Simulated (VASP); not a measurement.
Calculation: r2SCAN meta-GGA, VASP's PBE PAW potentials (set 64) (plane waves; VASP).

A VASP calculation is set up with these files.

INCAR:
```
SYSTEM = MnSb
PREC = Accurate; ENCUT = 400; LREAL = .FALSE.
LASPH = .TRUE.
EDIFF = 1E-6; NELM = 100; ALGO = Normal
LMAXMIX = 4; LMIXTAU = .TRUE.
ISMEAR = 1; SIGMA = 0.1
METAGGA = R2SCAN
MAGMOM = 4.1 -0.3
ISPIN = 2
IBRION = 2; NSW = 60; ISIF = 3
EDIFFG = -0.01
LWAVE = .FALSE.; LCHARG = .FALSE.; LORBIT = 10
```

### KPOINTS
```
Automatic mesh
0
gamma
9 9 9
```

File POSCAR:
```
MnSb
1
    0.0000000000     3.0985435024     3.0985435024
    3.0985435024    -0.0000000000     3.0985435024
    3.0985435024     3.0985435024    -0.0000000000
Mn Sb
1 1
Direct
  0.0000000000   0.0000000000   0.0000000000
  0.2500000000   0.2500000000   0.2500000000
```

POTCAR, in this order: Mn_pv Sb (PBE.64 set). Program: vasp_std.

Unless said otherwise, spin-orbit coupling is left out, though it shifts the bands of the heavy elements here.

Predict the energy per atom (σ→0), cell moment, volume per atom, band gap (on the k-mesh).

| Item | Result |
|---|---|
| energy per atom (σ→0) | -20.175 eV/atom |
| cell moment | 4.00 μB |
| band gap (on the k-mesh) | none (metal, semimetal or under 0.01 eV) |
| volume per atom | 29.69 Å³/atom |

File OSZICAR:
```
...
DAV:   3    -0.403492531671E+02    0.31206E-04   -0.51769E-04  2135   0.356E-01    0.590E-02
DAV:   4    -0.403492171961E+02    0.35971E-04   -0.57220E-05  2310   0.772E-02    0.287E-02
DAV:   5    -0.403492068717E+02    0.10324E-04   -0.31746E-05  2156   0.412E-02    0.987E-03
DAV:   6    -0.403492040854E+02    0.27863E-05   -0.10490E-06  1736   0.106E-02    0.687E-03
DAV:   7    -0.403491976414E+02    0.64440E-05   -0.68629E-07  1358   0.994E-03    0.252E-03
DAV:   8    -0.403491966264E+02    0.10150E-05   -0.11784E-07  1092   0.419E-03    0.425E-04
DAV:   9    -0.403491965748E+02    0.51621E-07   -0.20410E-08  1092   0.161E-03
   2 F= -.40349197E+02 E0= -.40349393E+02  d E =-.418582E-04  mag=     4.0000
```

The structure was generated: MnSb was put into the zinc blende type (F-43m), which need not be its known phase. This run relaxes it. Symmetry was kept, so distortions that lower it aren't found. The start is the result of an earlier pass.
